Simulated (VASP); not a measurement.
# ZrFe5Co14 in VASP: further runs

Runs on ZrFe5Co14. Level: PBE. Tasks: single point.

All numbers are computed with VASP 6.6.1; they aren't measurements. Logs are shortened: lines on timing, memory, paths and dates and some standing lists are left out, and cuts for length are marked.

## (1) The cell of the first run

The cell holds a disordered packing, 20 atoms: a = 6.049 Å, b = 6.486 Å, c = 6.075 Å, α = 90.43°, β = 94.19°, γ = 91.07°.

## (2) Single point, PBE

File INCAR:

```
PREC = Accurate ; ENCUT = 520
EDIFF = 1E-6 ; ISMEAR = -1
SIGMA = 0.162 ; LREAL = Auto
LASPH = True ; NELM = 100
ALGO = Normal ; ISIF = 2
LWAVE = False ; LCHARG = True
GGA = PE ; LELF = True
LVHAR = True ; NBANDS = 105
ISYM = 0
```

File KPOINTS:

```
Automatic mesh
0
Gamma
  1 1 1
  0.25 0.25 0.25
```

File POSCAR:

```
ZrFe5Co14
1.0
    6.0449880000     -0.0587590000     -0.2216450000
   -0.0587590000      6.4854100000     -0.0245630000
   -0.2216450000     -0.0245630000      6.0708720000
Co Fe Zr
14 5 1
Direct
    0.7168411443      0.1082119280      0.1626776623
    0.9060415986      0.5417744664      0.7309141415
    0.8484239419      0.8074521409      0.4717113738
    0.3900385986      0.3036338446      0.2061920039
    0.7455730944      0.4265675379      0.3624657754
    0.6173938371      0.4668528474      1.0058901857
    0.2813245763      0.7933412939      0.6035586038
    0.4926202863      0.7378201441      0.2590996647
    0.6117662178      0.7711549774      0.7980471015
    0.8775444796      0.6523943678      0.1175068605
    0.7192883446      0.1734138674      0.7897799904
    0.9748129046     -0.0696407743      0.8362982813
    0.5184806164      0.0728884408      0.4914717350
    0.4758455982      0.4454502430      0.5890668411
    0.1614027925      0.9560707620      0.1904089047
    0.3370199422      0.1028846964      0.8888362235
    0.2522095870      0.6869501807      0.9541989275
    1.0270035729      0.3312405367      0.0779215026
    0.1629716532      0.6093814965      0.3076904092
    0.0393156884      0.1926160031      0.5320442191
```

Potentials or basis: VASP PAW PBE potentials, release 64 (Co, Fe, Zr_sv).

Command:

```sh
$ cat potpaw_PBE.64/Co/POTCAR potpaw_PBE.64/Fe/POTCAR potpaw_PBE.64/Zr_sv/POTCAR > POTCAR
$ mpirun -np 1 vasp_std > vasp.out
```

OUTCAR:

```text
PREC = Accurate
   ENCUT = 520
   EDIFF = 1E-6
   ISMEAR = -1
   LREAL = Auto
   LASPH = True
   NELM = 100
   ISIF = 2
   GGA = PE
   ISYM = 0

 ion  position               nearest neighbor table
   1  0.717  0.108  0.163-  11 2.31   5 2.38   4 2.40  13 2.41  18 2.43   6 2.58  16 2.74   3 2.80
                             8 2.82  12 2.86  15 2.88  20 2.91   9 3.12
   2  0.906  0.542  0.731-   3 2.36   9 2.40  10 2.47   5 2.48   6 2.55  17 2.57  18 2.59  12 2.61
                            11 2.66  20 2.72  14 2.74   7 2.92
   3  0.848  0.807  0.472-   2 2.36  10 2.39  12 2.41   8 2.46   9 2.54  19 2.57   5 2.61  13 2.67
                             7 2.69  20 2.74   1 2.80  15 2.80
   4  0.390  0.304  0.206-   6 2.17  18 2.29  16 2.32  13 2.39   1 2.40   5 2.41  14 2.51  19 2.53
                            15 2.62   8 2.88  17 3.03  20 3.08
   5  0.746  0.427  0.362-  14 2.21   6 2.27  10 2.27   1 2.38   4 2.41   2 2.48  20 2.53  18 2.59
                             3 2.61   8 2.61  13 2.80  19 2.81  11 3.09
   6  0.617  0.467  0.006-  10 2.04   4 2.17   5 2.27   9 2.35  11 2.42   8 2.49   2 2.55   1 2.58
                            14 2.61  18 2.65  17 2.65  16 2.93
   7  0.281  0.793  0.604-  19 2.22   9 2.25  17 2.26  13 2.42   8 2.56  14 2.57  12 2.58  16 2.64
                             3 2.69  15 2.78   2 2.92  20 3.02
   8  0.493  0.738  0.259-  19 2.19  17 2.29   3 2.46  15 2.49   6 2.49   7 2.56  13 2.58  10 2.61
                             5 2.61  14 2.78   1 2.82   4 2.88   9 2.95
   9  0.612  0.771  0.798-   7 2.25   6 2.35   2 2.40  12 2.40  17 2.49   3 2.54  14 2.55  10 2.56
                            11 2.68  13 2.75  16 2.82   8 2.95   1 3.12
  10  0.878  0.652  0.118-  19 2.03   6 2.04   5 2.27  18 2.30   3 2.39   2 2.47  17 2.55   9 2.56
                            12 2.58  15 2.60   8 2.61
  11  0.719  0.173  0.790-  13 2.19  12 2.23   1 2.31   6 2.42  16 2.47  14 2.58  20 2.58  18 2.65
                             2 2.66   9 2.68   5 3.09
  12  0.975  0.930  0.836-  11 2.23  15 2.36  17 2.40   9 2.40   3 2.41  16 2.44  20 2.57   7 2.58
                            10 2.58   2 2.61   1 2.86  18 2.98
  13  0.518  0.073  0.491-  11 2.19   4 2.39   1 2.41   7 2.42  14 2.51   8 2.58   3 2.67  16 2.73
                             9 2.75   5 2.80  15 2.82  20 3.04  20 3.22
  14  0.476  0.445  0.589-   5 2.21  13 2.51   4 2.51   9 2.55   7 2.57  11 2.58   6 2.61  19 2.70
                             2 2.74   8 2.78  16 3.03  20 3.08  17 3.11
  15  0.161  0.956  0.190-  17 2.35  12 2.36  19 2.36  16 2.38   8 2.49  10 2.60   4 2.62  18 2.66
                            20 2.72   7 2.78   3 2.80  13 2.82   1 2.88
  16  0.337  0.103  0.889-   4 2.32  15 2.38  12 2.44  11 2.47   7 2.64  18 2.72  13 2.73   1 2.74
                            17 2.77  20 2.79   9 2.82   6 2.93  14 3.03
  17  0.252  0.687  0.954-   7 2.26   8 2.29  19 2.31  15 2.35  12 2.40   9 2.49  10 2.55   2 2.57
                             6 2.65  16 2.77  18 2.79   4 3.03  14 3.11
  18  0.027  0.331  0.078-   4 2.29  10 2.30  19 2.37   1 2.43   2 2.59   5 2.59  11 2.65   6 2.65
                            15 2.66  16 2.72  17 2.79  20 2.90  12 2.98  20 3.44
  19  0.163  0.609  0.308-  10 2.03   8 2.19   7 2.22  17 2.31  15 2.36  18 2.37   4 2.53   3 2.57
                            14 2.70   5 2.81  20 3.14
  20  0.039  0.193  0.532-   5 2.53  12 2.57  11 2.58   2 2.72  15 2.72   3 2.74  16 2.79  18 2.90
                             1 2.91   7 3.02  13 3.04  14 3.08   4 3.08  19 3.14  13 3.22  18 3.44

IMPORTANT INFORMATION: All symmetrisations will be switched off!
NOSYMM: (Re-)initialisation of all symmetry stuff for point group C_1.

----------------------------------------------------------------------------------------

                                     Primitive cell

  volume of cell :     237.6600

  direct lattice vectors                    reciprocal lattice vectors
     6.044988000 -0.058759000 -0.221645000     0.165663105  0.001523869  0.006054456
    -0.058759000  6.485410000 -0.024563000     0.001523869  0.154208637  0.000679570
    -0.221645000 -0.024563000  6.070872000     0.006054456  0.000679570  0.164944778

  length of vectors
     6.049335422  6.485722691  6.074966394     0.165780707  0.154217663  0.165057257

  position of ions in fractional coordinates (direct lattice)
     0.716841144  0.108211928  0.162677662
     0.906041599  0.541774466  0.730914142
     0.848423942  0.807452141  0.471711374
     0.390038599  0.303633845  0.206192004
     0.745573094  0.426567538  0.362465775
     0.617393837  0.466852847  0.005890186
[... 12 lines left out ...]
     0.162971653  0.609381496  0.307690409
     0.039315688  0.192616003  0.532044219

  ion indices of the primitive-cell ions
   primitive index   ion index
                 1           1
                 2           2
                 3           3
                 4           4
                 5           5
                 6           6
[... 12 lines left out ...]
                19          19
                20          20

----------------------------------------------------------------------------------------

 KPOINTS: Automatic mesh

Automatic generation of k-mesh.
 Grid dimensions read from file:
 generate k-points for:    1    1    1

 Generating k-lattice:

  Cartesian coordinates                     Fractional coordinates (reciprocal lattice)
     0.165663105  0.001523869  0.006054456     1.000000000  0.000000000  0.000000000
     0.001523869  0.154208637  0.000679570    -0.000000000  1.000000000 -0.000000000
     0.006054456  0.000679570  0.164944778     0.000000000  0.000000000  1.000000000

  Length of vectors
     0.165780707  0.154217663  0.165057257

  Shift w.r.t. Gamma in fractional coordinates (k-lattice)
     0.250000000  0.250000000  0.250000000

 Subroutine IBZKPT returns following result:
 ===========================================

 Found      1 irreducible k-points:

 Following reciprocal coordinates:
            Coordinates               Weight
  0.250000  0.250000  0.250000      2.000000
   k-points           NKPTS =      1   k-points in BZ     NKDIM =      1   number of bands    NBANDS=    105
   number of dos      NEDOS =    301   number of ions     NIONS =     20
   total plane-waves  NPLWV = 110592
   dimension x,y,z NGX =    48 NGY =   48 NGZ =   48
   dimension x,y,z NGXF=    96 NGYF=   96 NGZF=   96
   ions per type =              14   5   1
   NGX,Y,Z   is equivalent  to a cutoff of  13.19, 12.30, 13.14 a.u.
   NGXF,Y,Z  is equivalent  to a cutoff of  26.38, 24.61, 26.27 a.u.
 SYSTEM =  unknown system
   PREC   = accura    normal or accurate (medium, high low for compatibility)
   ISTART =      0    job   : 0-new  1-cont  2-samecut
   ICHARG =      2    charge: 1-file 2-atom 10-const
   ISPIN  =      1    spin polarized calculation?
   LNONCOLLINEAR =      F non collinear calculations
   LSORBIT =      F    spin-orbit coupling
   LASPH  =      T    aspherical Exc in radial PAW
   ENCUT  =  520.0 eV  38.22 Ry    6.18 a.u.  11.25 12.06 11.30*2*pi/ulx,y,z
   NELM   =    100;   NELMIN=  2; NELMDL= -5     # of ELM steps
   EDIFF  = 0.1E-05   stopping-criterion for ELM
   LREAL  =      T    real-space projection
   EDIFFG = 0.1E-04   stopping-criterion for IOM
   NSW    =      0    number of steps for IOM
   IBRION =     -1    ionic relax: 0-MD 1-quasi-New 2-CG
   NFREE  =      0    steps in history (QN), initial steepest desc. (CG)
   ISIF   =      2    stress and relaxation
   ISYM   =      0    0-nonsym 1-usesym 2-fastsym
   POTIM  = 0.5000    time-step for ionic-motion
   TEBEG  =    0.0;   TEEND  =   0.0 temperature during run
   PSTRESS=    0.0 pullay stress
   NELECT =     178.0000    total number of electrons
   NUPDOWN=      -1.0000    fix difference up-down
   EMIN   =  10.00;   EMAX   =-10.00  energy-range for DOS
   EFERMI =   0.00;   METHOD = LEGACY
   ISMEAR =    -1;   SIGMA  =   0.16  broadening in eV -4-tet -1-fermi 0-gaus
   EFERMI_NEDOS =   21; number of points for ismear=-14 and -15
   IALGO  =     38    algorithm
   IMIX   =      4    mixing-type and parameters
     AMIX     =   0.40;   BMIX     =  1.00
     AMIX_MAG =   1.60;   BMIX_MAG =  1.00
  volume/ion in A,a.u.               =      11.88        80.19
  Fermi-wavevector in a.u.,A,eV,Ry     =   1.486721  2.809495 30.073493  2.210339
  Thomas-Fermi vector in A             =   2.599972
   LORBIT       =      0    0 simple, 1 ext, 2 COOP (PROOUT), +10 PAW based schemes
   GGA     = PE    functional components
   LHFCALC =     F    Hartree Fock is set to
   AEXX    =    0.0000 exact exchange contribution
   IVDW    =     0    specifies the selected vdW correction
   LEPSILON=     F    determine dielectric tensor
   LRPA    =     F    only Hartree local field effects (RPA)
 non-spin polarized calculation
  energy-cutoff  :      520.00
  volume of cell :      237.66
 maximum number of plane-waves:      6394
 NGX is ok and might be reduce to    48
   NGX = 23   NGY = 25   NGZ = 23

 number of electron     178.0000001 magnetization

 Free energy of the ion-electron system (eV)
  ---------------------------------------------------
  ext. energy  EPLUGINS =         0.00000000
  ---------------------------------------------------
  free energy    TOTEN  =      -141.79986259 eV

  energy without entropy =     -137.78572011  energy(sigma->0) =     -139.79279135

 E-fermi :   8.6371     XC(G=0): -12.9231

 val. band max:        8.6158203946   @ k =   0.2500   0.2500   0.2500
 cond. band min:       8.6873217032   @ k =   0.2500   0.2500   0.2500
 fundamental gap:      0.0715013087
 Fermi energy:         8.6371330055

 k-point     1 :       0.2500    0.2500    0.2500
  band No.  band energies     occupation
      1     -39.8796      2.00000
      2     -17.9895      2.00000
      3     -17.9779      2.00000
      4     -17.9441      2.00000
      5       1.1141      2.00000
      6       2.5640      2.00000
[... 93 lines left out ...]
    100       9.0319      0.16077
    101       9.1040      0.10611
 [bands above 101 left out]

------------------------ aborting loop because EDIFF is reached ----------------------------------------

  FORCE on cell =-STRESS in cart. coord.  units (eV):
  Direction    XX          YY          ZZ          XY          YZ          ZX
  --------------------------------------------------------------------------------------
  -------------------------------------------------------------------------------------
  Total       -3.2173671    -14.8198161      0.6411449      1.7315360      0.8418853      8.2650646
  in kB      -21.6897796    -99.9073258      4.3222582     11.6730958      5.6755432     55.7186740
  external PRESSURE =     -39.0916157 kB  Pullay stress =       0.0000000 kB

 VOLUME and BASIS-vectors are now :
 -----------------------------------------------------------------------------
  energy-cutoff  :      520.00
  volume of cell :      237.66
      direct lattice vectors                 reciprocal lattice vectors
     6.044988000 -0.058759000 -0.221645000     0.165663105  0.001523869  0.006054456
    -0.058759000  6.485410000 -0.024563000     0.001523869  0.154208637  0.000679570
    -0.221645000 -0.024563000  6.070872000     0.006054456  0.000679570  0.164944778

 POSITION                                       TOTAL-FORCE (eV/Angst)
 -----------------------------------------------------------------------------------
      4.29088      0.65568      0.82605         0.357513     -1.188265     -0.093151
      5.28317      3.44244      4.22316         0.135207      0.179616      0.325415
      4.97671      5.17522      2.65582        -0.022876      0.292448     -0.361811
      2.29424      1.94121      1.15786        -1.367582     -0.226631      1.218047
      4.40158      2.71375      2.02475         0.528598      0.020254      0.775214
      3.70340      2.99131     -0.11255        -1.849526     -1.897225     -2.861586
[... 12 lines left out ...]
      0.88116      3.93496      1.81686         0.762082     -2.208878      2.519025
      0.10842      1.23381      3.21653         1.625221      0.052380     -0.182391
 -----------------------------------------------------------------------------------
    total drift:                               -0.003212     -0.002976     -0.001859

  FREE ENERGIE OF THE ION-ELECTRON SYSTEM (eV)
  ---------------------------------------------------
  free  energy   TOTEN  =      -141.7998625930 eV

  energy  without entropy=     -137.7857201128  energy(sigma->0) =     -139.79279135
```

Run time: 2.7 min. Hardware: 1 thread of AMD EPYC 7R43 (Zen 3), shared host; peak memory 0.31 GiB.

Results:

| Quantity | Value |
| --- | --- |
| Free energy | -141.7999 eV |
| Pressure | -3.9 GPa |
| Largest force | 4.269 eV/Å |

Forces in eV/Å, atoms in the order of the input:
```
Co   0.358 -1.188 -0.093
Co   0.135  0.180  0.325
Co  -0.023  0.292 -0.362
Co  -1.368 -0.227  1.218
Co   0.529  0.020  0.775
Co  -1.850 -1.897 -2.862
Co  -0.892  0.917 -0.780
Co   1.513  0.961  0.644
Co   0.008  0.774  0.419
Co  -0.201  3.916 -1.689
Co  -0.531  1.143  0.382
Co   0.287 -0.501  0.438
Co  -0.503 -0.311 -0.604
Co  -0.908  0.550  0.912
Fe   0.318  0.205  0.408
Fe   0.584 -0.567 -0.106
Fe   0.260 -0.950 -0.306
Fe  -0.105 -1.160 -1.057
Fe   0.762 -2.209  2.519
Zr   1.625  0.052 -0.182
```

Caveat: the k points lie up to 1.04 Å⁻¹ apart; the atoms stand as in a frame of molecular dynamics; the run has no spin polarisation.

## (3) Single point, PBE

File INCAR:

```
ALGO = Normal ; EDIFF = 1E-6
ENCUT = 520 ; GGA = PE
ISIF = 2 ; ISMEAR = -1
ISYM = 0 ; LASPH = T
LCHARG = F ; LREAL = Auto
LWAVE = F ; NBANDS = 105
NELM = 80 ; PREC = Accurate
SIGMA = 0.162
```

KPOINTS is that of step 2.

File POSCAR:

```
ZrFe5Co14
1.0
    6.0449880000     -0.0587590000     -0.2216450000
   -0.0587590000      6.4854100000     -0.0245630000
   -0.2216450000     -0.0245630000      6.0708720000
Co Fe Zr
14 5 1
Direct
    0.7219498113      0.0880037442      0.1662791114
    0.8965609438      0.5441980187      0.7428753870
    0.8630129993      0.8537097504      0.4435114410
    0.3763705209      0.2750588169      0.2312847172
    0.7131302373      0.4232635554      0.3655854339
    0.5443321558      0.4561566702      0.9523925191
    0.1883704031      0.7838555091      0.5971542805
    0.5079056579      0.7409540039      0.2951381289
    0.5734990750      0.7703190020      0.6832360406
    0.8462598418      0.7051934839      0.0860029548
    0.6920094267      0.1445242648      0.7761401293
    0.9424436078     -0.0894944721      0.8778492877
    0.5359564098      0.0530281441      0.4658223051
    0.4001974540      0.3951563315      0.6387909331
    0.2035036590      0.9309912122      0.2571773059
    0.3545624265      0.0701273249      0.9022806817
    0.2634457419      0.6458106863      0.9665869218
    0.9768943512      0.3061170115      0.0563446076
    0.1673859385      0.5233510906      0.3074529210
    0.1056733191      0.1890520395      0.5638044498
```

Potentials or basis: VASP PAW PBE potentials, release 64 (Co, Fe, Zr_sv).

Command:

```sh
$ cat potpaw_PBE.64/Co/POTCAR potpaw_PBE.64/Fe/POTCAR potpaw_PBE.64/Zr_sv/POTCAR > POTCAR
$ mpirun -np 1 vasp_std > vasp.out
```

It took 3.9 min on 1 thread of AMD EPYC 7R43 (Zen 3), shared host; peak memory 0.31 GiB.

It converged, with:

```
Free energy   : -140.3844 eV
Pressure      : -2.7 GPa
Largest force : 4.281 eV/Å
```

Forces on the atoms (eV/Å):
```
Co   0.038 -0.246 -0.655
Co   0.044 -0.133 -0.551
Co  -0.722 -0.693 -0.063
Co  -0.368 -0.201 -1.102
Co   0.900  0.069  0.163
Co   2.366 -0.152  2.459
Co   1.524 -0.901  1.486
Co   0.242 -1.075 -0.550
Co   0.148 -0.765  1.584
Co  -1.089 -2.931  2.924
Co   0.479  1.550  0.710
Co   1.925  2.247 -2.096
Co  -0.619  0.393  0.094
Co   1.243  1.522 -1.842
Fe  -1.145 -0.094 -2.065
Fe  -0.377 -0.843  0.240
Fe  -1.094  0.675 -0.372
Fe   0.708  0.077 -0.393
Fe  -1.286  1.956  0.152
Zr  -2.918 -0.455 -0.122
```

Stress tensor (GPa, compression positive):
```
-2.90  0.46  3.23
 0.46 -6.49 -2.78
 3.23 -2.78  1.22
```

Levels at points of the mesh, in eV from the Fermi level:
| k point | band 85 | band 86 | band 87 | band 88 | band 89 | band 90 | band 91 | band 92 |
| --- | --- | --- | --- | --- | --- | --- | --- | --- |
| (0.25, 0.25, 0.25) | -0.19 | -0.14 | -0.12 | -0.05 | 0.02 | 0.04 | 0.07 | 0.10 |

Caveat: the k points lie up to 1.04 Å⁻¹ apart; the atoms stand as in a frame of molecular dynamics; the run has no spin polarisation. Spin polarisation is off, so any magnetic state and its effect on volume and gap are missing.

[end of part 1 of 2]
